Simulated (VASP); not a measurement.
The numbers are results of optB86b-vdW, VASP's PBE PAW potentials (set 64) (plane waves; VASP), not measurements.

A VASP calculation is set up with these files.

### INCAR
```
EDIFFG = -0.01
LREAL = .False.   ! projection in real space or not
GGA = MK
ALGO = Normal   ! blocked Davidson
ISIF = 3   ! ions, shape and volume
LCHARG = .False.
NSW = 60
SIGMA = 0.1   ! width (eV)
PREC = Accurate
AGGAC = 0.0
LMAXMIX = 4   ! l cut-off of mixed one-centre charges
PARAM1 = 0.1234
SYSTEM = NbC
EDIFF = 1E-6   ! SCF stop (eV)
ENCUT = 520   ! plane-wave cut-off (eV)
LUSE_VDW = .True.
NELM = 100
LASPH = .True.
ISMEAR = 1   ! Methfessel-Paxton
LWAVE = .False.
PARAM2 = 1.0
IBRION = 2   ! conjugate gradients
```

### KPOINTS
```
Automatic
0
Gamma
13 13 13
0 0 0
```

### POSCAR
```
NbC
1.0
  0.0000000000   2.2350000000   2.2350000000
  2.2350000000   0.0000000000   2.2350000000
  2.2350000000   2.2350000000   0.0000000000
Nb C
1 1
Cart
  0.0000000000   0.0000000000   0.0000000000
  2.2350000000   2.2350000000   2.2350000000
```

POTCAR, in this order: Nb_sv C (PBE.64 set). Program: vasp_std.

The resulting files:

File OSZICAR:
```
       N       E                     dE             d eps       ncg     rms          rms(c)
DAV:   1     0.156716533450E+03    0.15672E+03   -0.92835E+03  2024   0.142E+03
DAV:   2    -0.106962612164E+02   -0.16741E+03   -0.16067E+03  2268   0.501E+02
DAV:   3    -0.202199941928E+02   -0.95237E+01   -0.89744E+01  2984   0.945E+01
DAV:   4    -0.207726763725E+02   -0.55268E+00   -0.54704E+00  3016   0.230E+01
DAV:   5    -0.207932203891E+02   -0.20544E-01   -0.20548E-01  3184   0.368E+00    0.132E+01
DAV:   6    -0.171533666200E+02    0.36399E+01   -0.19471E+01  3128   0.385E+01    0.396E+00
DAV:   7    -0.170178145181E+02    0.13555E+00   -0.80121E-01  2912   0.961E+00    0.236E+00
DAV:   8    -0.170152381889E+02    0.25763E-02   -0.10965E-01  3096   0.392E+00    0.748E-01
DAV:   9    -0.170129392629E+02    0.22989E-02   -0.14968E-02  3012   0.132E+00    0.321E-01
DAV:  10    -0.170133335174E+02   -0.39425E-03   -0.99005E-04  2844   0.434E-01    0.682E-02
DAV:  11    -0.170133071783E+02    0.26339E-04   -0.19571E-04  2912   0.117E-01    0.220E-02
DAV:  12    -0.170133085621E+02   -0.13838E-05   -0.12184E-05  3044   0.389E-02    0.639E-03
DAV:  13    -0.170133082132E+02    0.34892E-06   -0.91878E-07  1720   0.160E-02
   1 F= -.17013308E+02 E0= -.17013478E+02  d E =-.170133E+02
       N       E                     dE             d eps       ncg     rms          rms(c)
DAV:   1    -0.170142296550E+02   -0.92109E-03   -0.33663E-02  2152   0.293E+00    0.252E-01
DAV:   2    -0.170134112859E+02    0.81837E-03   -0.30187E-03  2516   0.831E-01    0.918E-02
DAV:   3    -0.170132444927E+02    0.16679E-03   -0.57275E-04  3524   0.250E-01    0.288E-02
DAV:   4    -0.170132537369E+02   -0.92441E-05   -0.68600E-05  3508   0.712E-02    0.238E-02
DAV:   5    -0.170132663248E+02   -0.12588E-04   -0.24766E-05  3720   0.373E-02    0.816E-03
DAV:   6    -0.170132670901E+02   -0.76533E-06   -0.65552E-06  2320   0.220E-02
   2 F= -.17013267E+02 E0= -.17013436E+02  d E =0.411230E-04
       N       E                     dE             d eps       ncg     rms          rms(c)
DAV:   1    -0.170137207279E+02   -0.45440E-03   -0.13546E-02  2148   0.186E+00    0.163E-01
DAV:   2    -0.170133849355E+02    0.33579E-03   -0.12065E-03  2508   0.527E-01    0.586E-02
DAV:   3    -0.170133182286E+02    0.66707E-04   -0.23834E-04  3664   0.161E-01    0.178E-02
DAV:   4    -0.170133238362E+02   -0.56076E-05   -0.23668E-05  3424   0.415E-02    0.144E-02
DAV:   5    -0.170133321913E+02   -0.83551E-05   -0.14316E-05  3544   0.285E-02    0.502E-03
DAV:   6    -0.170133320923E+02    0.99001E-07   -0.40345E-07  1172   0.718E-03
   3 F= -.17013332E+02 E0= -.17013502E+02  d E =-.238791E-04
```

### OUTCAR
```
------------------------ aborting loop because EDIFF is reached ----------------------------------------
  FORCE on cell =-STRESS in cart. coord.  units (eV):
  Direction    XX          YY          ZZ          XY          YZ          ZX
  --------------------------------------------------------------------------------------
  Total       -0.0019467     -0.0019467     -0.0019467      0.0000000      0.0000000      0.0000000
  in kB       -0.1395376     -0.1395376     -0.1395376      0.0000000      0.0000000      0.0000000
  external PRESSURE =      -0.1395376 kB  Pullay stress =       0.0000000 kB
  volume of cell :       22.35
      direct lattice vectors                 reciprocal lattice vectors
     0.000000000  2.235779446  2.235779446    -0.223635655  0.223635655  0.223635655
     2.235779446 -0.000000000  2.235779446     0.223635655 -0.223635655  0.223635655
     2.235779446  2.235779446 -0.000000000     0.223635655  0.223635655 -0.223635655
  FREE ENERGIE OF THE ION-ELECTRON SYSTEM (eV)
  ---------------------------------------------------
  free  energy   TOTEN  =       -17.0133320923 eV

  energy  without entropy=      -17.0138415444  energy(sigma->0) =      -17.01350191

 reached required accuracy - stopping structural energy minimisation
```
(Selected blocks of OUTCAR.)

CONTCAR:
```
NbC
   1.00000000000000
     0.0000000000000000    2.2357794456246984    2.2357794456246984
     2.2357794456246984   -0.0000000000000000    2.2357794456246984
     2.2357794456246984    2.2357794456246984   -0.0000000000000000
  Nb              C
     1     1
Direct
     0.0000000000000000    0.0000000000000000    0.0000000000000000
     0.5000000000000000    0.5000000000000000    0.5000000000000000
```

The compound is NbC in the rock salt structure. This run relaxes it. Symmetry was kept, so distortions that lower it aren't found. The electron count is odd and the run is not spin-polarised, which forces a metal.
